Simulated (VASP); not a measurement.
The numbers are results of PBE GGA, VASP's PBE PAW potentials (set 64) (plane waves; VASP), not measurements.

VASP input:

**POSCAR**
```
NbC
1.0
  0.0000000000   2.2637187580   2.2413057010
  2.2637187580   0.0000000000   2.2413057010
  2.2637187580   2.2637187580   0.0000000000
Nb C
1 1
Cart
  0.0000000000   0.0000000000   0.0000000000
  2.2637187580   2.2637187580   2.2413057010
```

INCAR:
```
ENCUT = 600
PREC = Accurate
ISIF = 2
ISMEAR = 1
SIGMA = 0.1   ! width (eV)
SYSTEM = NbC
ALGO = Normal   ! blocked Davidson
LREAL = .FALSE.   ! projection in real space or not
NELM = 100
LWAVE = .FALSE.
LCHARG = .FALSE.
EDIFFG = -0.01   ! ionic stop
NSW = 30   ! most ionic steps
LASPH = .TRUE.
IBRION = 2   ! conjugate gradients
EDIFF = 1E-7
GGA = PE
LMAXMIX = 4
```

KPOINTS:
```
Automatic
0
Gamma
  14 14 14
```

POTCAR, in this order: Nb_sv C (PBE.64 set). Program: vasp_std.

Output of the run:

**OSZICAR**
```
       N       E                     dE             d eps       ncg     rms          rms(c)
DAV:   1     0.163995552602E+03    0.16400E+03   -0.10072E+04  5864   0.159E+03
DAV:   2    -0.131215312468E+02   -0.17712E+03   -0.16916E+03  6540   0.520E+02
DAV:   3    -0.236334772394E+02   -0.10512E+02   -0.10036E+02  8488   0.102E+02
DAV:   4    -0.242959280268E+02   -0.66245E+00   -0.65452E+00  9032   0.256E+01
DAV:   5    -0.243244405094E+02   -0.28512E-01   -0.28416E-01  8936   0.439E+00    0.128E+01
DAV:   6    -0.206953082823E+02    0.36291E+01   -0.20006E+01  9116   0.388E+01    0.389E+00
DAV:   7    -0.205426678234E+02    0.15264E+00   -0.87691E-01  8524   0.993E+00    0.223E+00
DAV:   8    -0.205387669773E+02    0.39008E-02   -0.12482E-01  8056   0.395E+00    0.667E-01
DAV:   9    -0.205359418761E+02    0.28251E-02   -0.22315E-02  7964   0.125E+00    0.309E-01
DAV:  10    -0.205363082702E+02   -0.36639E-03   -0.15435E-03  9328   0.473E-01    0.112E-01
DAV:  11    -0.205362250760E+02    0.83194E-04   -0.52834E-04  7320   0.170E-01    0.248E-02
DAV:  12    -0.205362256582E+02   -0.58215E-06   -0.38504E-05  8876   0.100E-01    0.105E-02
DAV:  13    -0.205362251478E+02    0.51033E-06   -0.21847E-06  9564   0.152E-02    0.613E-03
DAV:  14    -0.205362252989E+02   -0.15106E-06   -0.45097E-07  7400   0.130E-02    0.601E-03
DAV:  15    -0.205362252545E+02    0.44362E-07   -0.29816E-08  4220   0.296E-03
   1 F= -.20536225E+02 E0= -.20536080E+02  d E =-.205362E+02
```

File OUTCAR:
```
------------------------ aborting loop because EDIFF is reached ----------------------------------------
  FORCE on cell =-STRESS in cart. coord.  units (eV):
  Direction    XX          YY          ZZ          XY          YZ          ZX
  --------------------------------------------------------------------------------------
  Total       -1.0546615     -1.0546615     -0.3683221      0.0000000     -0.0000000      0.0000000
  in kB      -73.5610041    -73.5610041    -25.6898979      0.0000000     -0.0000000      0.0000000
  external PRESSURE =     -57.6039687 kB  Pullay stress =       0.0000000 kB
  volume of cell :       22.97
      direct lattice vectors                 reciprocal lattice vectors
     0.000000000  2.263718758  2.241305701    -0.220875494  0.220875494  0.223084249
     2.263718758  0.000000000  2.241305701     0.220875494 -0.220875494  0.223084249
     2.263718758  2.263718758  0.000000000     0.220875494  0.220875494 -0.223084249
  FREE ENERGIE OF THE ION-ELECTRON SYSTEM (eV)
  ---------------------------------------------------
  free  energy   TOTEN  =       -20.5362252545 eV

  energy  without entropy=      -20.5357883119  energy(sigma->0) =      -20.53607961

 reached required accuracy - stopping structural energy minimisation
```
(Selected blocks of OUTCAR.)

The compound is NbC in the rock salt structure. This cell was strained or had an atom moved on purpose. The electron count is odd and the run is not spin-polarised, which forces a metal.
